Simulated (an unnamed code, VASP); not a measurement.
## Cross-check of SnCl2 between VASP and the unnamed code

One calculation is typed for both programs; each brings its own data sets. How far apart do they land? The cell is generated by rule, not measured, and may not be a known phase. The two relaxations start from unlike cells of this crystal (the structure described is the unnamed code's start), so only their ends are compared.

Program: the unnamed code. Level of theory: plane waves, with VASP 6.6.1 beside it; PBEsol. Results are calculated unless marked as measured.

The structure was built from a prototype and need not be the compound's stable phase.

## (1) The structure

The structure is trigonal, space group P-3 (No. 147). Conventional cell: a = 7.282 Å, b = 7.282 Å, c = 6.187 Å, α = 90.00°, β = 90.00°, γ = 120.00°. Sn has 6 Cl at 2.64 to 3.07 Å nearest. Nearest to Sn lie 6 Cl at 2.86 Å. Cl has 3 Sn at 2.64 to 3.07 Å nearest. Farther neighbours and most contacts between anions are not listed.

## (2) VASP: relaxation of cell and atoms, PBEsol

The relaxed volume is the usual yardstick between codes: in a stiff, nearly cubic crystal its relative difference is about their pressure difference at one cell divided by the bulk modulus.

Lines of VASP's logs that name or quote its potential files are left out.

Input file INCAR:

```
SYSTEM = SnCl2
PREC = Accurate
ENCUT = 500
EDIFF = 1E-07
NELM = 120
ISMEAR = 0
SIGMA = 0.01
LREAL = .FALSE.
ALGO = Normal
GGA = PS
NBANDS = 52
LORBIT = 11
LWAVE = .FALSE.
LCHARG = .FALSE.
ISIF = 3
IBRION = 2
NSW = 80
EDIFFG = -0.005
LASPH = .TRUE.
GGA_COMPAT = .FALSE.
NELMIN = 4
EFERMI = MIDGAP
KPAR = 2
```

Input file POSCAR:

```
SnCl2
1.0
    0.0000000000      0.0000000000     -4.9272225830
    0.0000002996     -7.4691344355      0.0000000000
   -6.4684602734     -3.7345674772      0.0000000000
Sn Cl
3 6
Direct
    0.8904624753      0.6666667195      0.6666665610
    0.0000000000      0.3333333598      0.3333332805
    0.1095375247      0.0000000000      0.0000000000
    0.7488507183      0.2479569479      0.7113426280
    0.7488507183      0.0407003044      0.2479569076
    0.7488507183      0.7113427690      0.0407001472
    0.2511492817      0.6259662778      0.4187096533
    0.2511492817      0.4187096343      0.9553239329
    0.2511492817      0.9553240298      0.6259662552
```

Input file KPOINTS:

```
Automatic mesh
0
Gamma
4 6 6
0 0 0
```

PAW data sets: Sn_d and Cl (PBE family, release 64).

Run with:

```sh
mpirun -np 2 vasp_std
```

Numbers of over 12 decimals in the logs are rounded to 6 here.

What it wrote:

```text
[banner, memory and clock lines left out]
running    2 mpi-ranks, on    1 nodes
 distrk:  each k-point on    1 cores,    2 groups
 distr:  one band on    1 cores,    1 groups

 POSCAR found type information on POSCAR SnCl
 POSCAR found :  2 types and       9 ions
|                                                                             |
|               ----> ADVICE to this user running VASP <----                  |
|                                                                             |
|     You enforced a specific xc type in the INCAR file but a different       |
|     [... a line on the potential file left out ...]
|     I HOPE YOU KNOW WHAT YOU ARE DOING!                                     |
|                                                                             |

 LDA part: xc-table for (Slater+PW92), standard interpolation
 POSCAR, INCAR and KPOINTS ok, starting setup
 FFT: planning ... GRIDC
 FFT: planning ... GRID_SOFT
 FFT: planning ... GRID
 WAVECAR not read
 entering main loop
       N       E                     dE             d eps       ncg     rms          rms(c)
DAV:   1     0.988323263539E+03    0.98832E+03   -0.35669E+04  3216   0.187E+03
DAV:   2     0.159708311792E+03   -0.82861E+03   -0.80097E+03  3280   0.520E+02
DAV:   3    -0.204733419415E+02   -0.18018E+03   -0.17345E+03  3800   0.204E+02
DAV:   4    -0.342195848034E+02   -0.13746E+02   -0.13554E+02  3568   0.599E+01
DAV:   5    -0.347041754650E+02   -0.48459E+00   -0.48304E+00  3736   0.122E+01    0.972E+00
DAV:   6    -0.335087809360E+02    0.11954E+01   -0.19568E+00  4348   0.823E+00    0.598E+00
DAV:   7    -0.334461206918E+02    0.62660E-01   -0.72101E-01  3808   0.362E+00    0.241E+00
DAV:   8    -0.334480078771E+02   -0.18872E-02   -0.11646E-01  3896   0.202E+00    0.391E-01
DAV:   9    -0.334468260715E+02    0.11818E-02   -0.12606E-02  4348   0.701E-01    0.146E-01
DAV:  10    -0.334472572108E+02   -0.43114E-03   -0.15612E-03  3420   0.194E-01    0.817E-02
DAV:  11    -0.334474705341E+02   -0.21332E-03   -0.33757E-04  3596   0.951E-02    0.275E-02
DAV:  12    -0.334474715942E+02   -0.10601E-05   -0.26211E-05  3936   0.318E-02    0.893E-03
DAV:  13    -0.334474782808E+02   -0.66866E-05   -0.10374E-05  3480   0.141E-02    0.375E-03
DAV:  14    -0.334474785329E+02   -0.25218E-06   -0.13882E-06  3740   0.648E-03    0.132E-03
DAV:  15    -0.334474787098E+02   -0.17683E-06   -0.21575E-07  2804   0.199E-03    0.678E-04
DAV:  16    -0.334474787017E+02    0.80190E-08   -0.55088E-08  2332   0.932E-04
   1 F= -.33447479E+02 E0= -.33447479E+02  d E =-.334475E+02
[... from here on, the cycles between the ionic steps are left out ...]
   2 F= -.33447510E+02 E0= -.33447510E+02  d E =-.312361E-04
   3 F= -.33447538E+02 E0= -.33447538E+02  d E =-.591517E-04
  10 F= -.33447714E+02 E0= -.33447714E+02  d E =-.516799E-05
  11 F= -.33447844E+02 E0= -.33447844E+02  d E =-.135611E-03
  12 F= -.33447917E+02 E0= -.33447917E+02  d E =-.723835E-04
  13 F= -.33447917E+02 E0= -.33447917E+02  d E =-.728924E-04
  14 F= -.33447984E+02 E0= -.33447984E+02  d E =-.665216E-04
  15 F= -.33447991E+02 E0= -.33447991E+02  d E =-.744106E-04
  16 F= -.33447991E+02 E0= -.33447991E+02  d E =-.742531E-04
  17 F= -.33448010E+02 E0= -.33448010E+02  d E =-.189798E-04
  18 F= -.33448010E+02 E0= -.33448010E+02  d E =-.185442E-04
  19 F= -.33448011E+02 E0= -.33448011E+02  d E =-.201361E-04
 curvature:  -3.69 expect dE=-0.445E-04 dE for cont linesearch -0.134E-06
 trial: gam= 0.70032 g(F)=  0.841E-05 g(S)=  0.366E-05 ort = 0.118E-05 (trialstep = 0.226E+01)
 search vector abs. value=  0.326E-04
 bond charge predicted
       N       E                     dE             d eps       ncg     rms          rms(c)
DAV:   1    -0.334481474520E+02   -0.13603E-03   -0.22791E-02  3740   0.758E-01    0.950E-02
DAV:   2    -0.334480560704E+02    0.91382E-04   -0.11703E-03  3608   0.191E-01    0.387E-02
DAV:   3    -0.334480276972E+02    0.28373E-04   -0.94597E-05  3532   0.650E-02    0.181E-02
DAV:   4    -0.334480237940E+02    0.39032E-05   -0.15350E-05  4188   0.261E-02    0.894E-03
DAV:   5    -0.334480248027E+02   -0.10088E-05   -0.19297E-06  4288   0.818E-03    0.305E-03
DAV:   6    -0.334480252480E+02   -0.44527E-06   -0.11458E-07  1936   0.204E-03    0.139E-03
DAV:   7    -0.334480254315E+02   -0.18348E-06   -0.42797E-08  1764   0.160E-03    0.580E-04
DAV:   8    -0.334480254738E+02   -0.42329E-07   -0.12503E-08  1712   0.837E-04
  20 F= -.33448025E+02 E0= -.33448025E+02  d E =-.140626E-04
 trial-energy change:   -0.000014  1 .order   -0.000015   -0.000029   -0.000000
 step:   2.2909(harm=  2.2866)  dis= 0.00093  next Energy=   -33.448025 (dE=-0.141E-04)
 reached required accuracy - stopping structural energy minimisation
```

Hardware: 2 MPI ranks of AMD EPYC 7R43 (Zen 3), shared host.

OUTCAR, selected parts (step 2):

```text
ion  position               nearest neighbor table
   1  0.890  0.667  0.667-   7 2.69   9 2.69   8 2.69   6 3.06   5 3.06   4 3.06
   2  0.000  0.333  0.333-   7 2.85   9 2.85   4 2.85   8 2.85   5 2.85   6 2.85
   3  0.110  0.000  0.000-   5 2.69   6 2.69   4 2.69   8 3.06   7 3.06   9 3.06
   4  0.749  0.248  0.711-   3 2.69   2 2.85   1 3.06
   5  0.749  0.041  0.248-   3 2.69   2 2.85   1 3.06
   6  0.749  0.711  0.041-   3 2.69   2 2.85   1 3.06
   7  0.251  0.626  0.419-   1 2.69   2 2.85   3 3.06
   8  0.251  0.419  0.955-   1 2.69   2 2.85   3 3.06
   9  0.251  0.955  0.626-   1 2.69   2 2.85   3 3.06

  LATTYP: Found a hexagonal cell.
 ALAT       =     7.4691346587
 C/A-ratio  =     0.6596778353

 Subroutine GETGRP returns: Found  6 space group operations
 (whereof  3 operations were pure point group operations)

The static configuration has the point symmetry C_3 .
 The point group associated with its full space group is S_6 .

 Found     30 irreducible k-points:

   k-points           NKPTS =     30   k-points in BZ     NKDIM =     30   number of bands    NBANDS=     52

   dimension x,y,z NGX =    36 NGY =   54 NGZ =   54
   dimension x,y,z NGXF=    72 NGYF=  108 NGZF=  108

   ENCUT  =  500.0 eV  36.75 Ry    6.06 a.u.   8.98 13.62 13.62*2*pi/ulx,y,z

   NELECT =      84.0000    total number of electrons

 k-points in reciprocal lattice and weights: Automatic mesh
   0.00000000  0.00000000  0.00000000       0.007
   0.25000000  0.00000000  0.00000000       0.014
   0.50000000  0.00000000  0.00000000       0.007
   0.00000000  0.16666667 -0.00000000       0.042
   0.25000000  0.16666667 -0.00000000       0.042
   0.25000000  0.16666667  0.16666667       0.042
   0.50000000  0.16666667 -0.00000000       0.042
   0.00000000  0.33333333 -0.00000000       0.042
   0.25000000  0.33333333 -0.00000000       0.042
[...]
0.25000000  0.33333333 -0.33333333       0.014
   0.50000000 -0.33333333  0.33333333       0.014

 average (electrostatic) potential at core
       1-102.9026       2-103.0666       3-102.9026       4 -91.7690       5 -91.7690
       6 -91.7690       7 -91.7690       8 -91.7690       9 -91.7690

 E-fermi :   4.0276

 k-point     1 :       0.0000    0.0000    0.0000
  band No.  band energies     occupation
    ...
     38       1.1660      2.00000
     39       1.1660      2.00000
     40       1.1822      2.00000
     41       2.4241      2.00000
     42       2.7447      2.00000
     43       5.8534      0.00000
     44       6.6135      0.00000
     45       6.6135      0.00000
     46       7.2784      0.00000
     47       7.2907      0.00000
    ...

 k-point     2 :       0.2500    0.0000    0.0000
  band No.  band energies     occupation
    ...
     38       1.4448      2.00000
     39       1.4448      2.00000
     40       2.0461      2.00000
     41       2.4950      2.00000
     42       2.9100      2.00000
     43       5.4936      0.00000
     44       6.7833      0.00000
     45       6.7833      0.00000
     46       7.4243      0.00000
     47       7.4243      0.00000
    ...

 k-point     3 :       0.5000    0.0000    0.0000
  band No.  band energies     occupation
    ...
     38       1.5324      2.00000
     39       1.5324      2.00000
     40       2.5723      2.00000
     41       2.7311      2.00000
     42       2.8531      2.00000
     43       5.1451      0.00000
     44       6.9342      0.00000
     45       6.9342      0.00000
     46       7.4278      0.00000
     47       7.4278      0.00000
    ...

  Total        0.0163684      0.0163684      0.0042844     -0.0000001      0.0000000      0.0000000
  in kB        0.1111866      0.1111866      0.0291030     -0.0000004      0.0000000      0.0000000
  external PRESSURE =       0.0838254 kB  Pullay stress =       0.0000000 kB

  energy-cutoff  :      500.00
  volume of cell :      235.87
      direct lattice vectors                 reciprocal lattice vectors
     0.000000000  0.000000000 -4.871814374    -0.000000000 -0.000000000 -0.205262336
     0.000000326 -7.476894163  0.000000000     0.077217930 -0.133745370 -0.000000000
    -6.475180382 -3.738447364  0.000000000    -0.154435848 -0.000000007 -0.000000000

 POSITION                                       TOTAL-FORCE (eV/Angst)
 -----------------------------------------------------------------------------------
     -4.31679     -7.47689     -4.31044        -0.000000     -0.000000      0.000696
     -2.15839     -3.73845      0.00000        -0.000000     -0.000000      0.000000
     -6.47518     -3.73845     -0.56137        -0.000000     -0.000000     -0.000696
     -4.61059     -4.50993     -3.64590         0.001722     -0.001539     -0.001704
     -1.60042     -1.22904     -3.64590        -0.002194     -0.000722     -0.001704
     -0.26417     -5.47637     -3.64590         0.000471      0.002261     -0.001704
     -2.71637     -6.24785     -1.22591         0.002194      0.000722      0.001704
     -6.18138     -6.70541     -1.22591        -0.001722      0.001539      0.001704
     -4.05261     -9.47742     -1.22591        -0.000471     -0.002261      0.001704
 -----------------------------------------------------------------------------------
    total drift:                               -0.003484     -0.001954     -0.000034

  FREE ENERGIE OF THE ION-ELECTRON SYSTEM (eV)
  ---------------------------------------------------
  free  energy   TOTEN  =       -33.4480254738 eV

  energy  without entropy=      -33.4480254738  energy(sigma->0) =      -33.44802547

 reached required accuracy - stopping structural energy minimisation

 total charge
# of ion       s       p       d       tot
------------------------------------------
    1        1.439   0.514  10.000  11.953
    2        1.470   0.480   9.998  11.948
    3        1.439   0.514  10.000  11.953
    4        1.597   3.472   0.000   5.069
    5        1.597   3.472   0.000   5.069
    6        1.597   3.472   0.000   5.069
    7        1.597   3.472   0.000   5.069
    8        1.597   3.472   0.000   5.069
    9        1.597   3.472   0.000   5.069
--------------------------------------------------
tot         13.928  22.342  29.998  66.269

[... 3 further parts left out ...]
```

CONTCAR:

```
SnCl2
   1.00000000000000
     0.0000000000000000    0.0000000000000000   -4.8718143741112740
     0.0000003264151151   -7.4768941631494457    0.0000000000000000
    -6.4751803820589444   -3.7384473642472602    0.0000000000000000
  Sn              Cl
     3     6
Direct
     0.8847711102882242    0.6666667195000002    0.6666665609999995
     0.0000000000000000    0.3333333598000010    0.3333332804999998
     0.1152288897117755    0.0000000000000000    1.0000000000000000
     0.7483658446001569    0.2471621239064889    0.7120400325300209
     0.7483658446001569    0.0407977238634012    0.2471620836065664
     0.7483658446001569    0.7120401735301064    0.0407975666634079
     0.2516341553998431    0.6258688583366000    0.4195044772934313
     0.2516341553998431    0.4195044582935125    0.9546265283699769
     0.2516341553998431    0.9546266252698951    0.6258688357365892
```

The run keeps the 6 symmetry operations of its start, so it cannot find a distortion of lower symmetry.

[end of part 1 of 2]

[Lines on the potential files, build, host, timing and source positions are cut from VASP's logs without a mark.]

[Logs are printed without paths, hosts, clocks, repeated set-up lines and the standing remarks that a program may print on its own settings, such as how far it seeks lower states.]

[Hosts, paths, dates, database ids (printed as entryN), source tags and the programs' standing remarks are cut or masked in the printed files.]

[VASP runs that did not converge can be left out without a line of their own.]
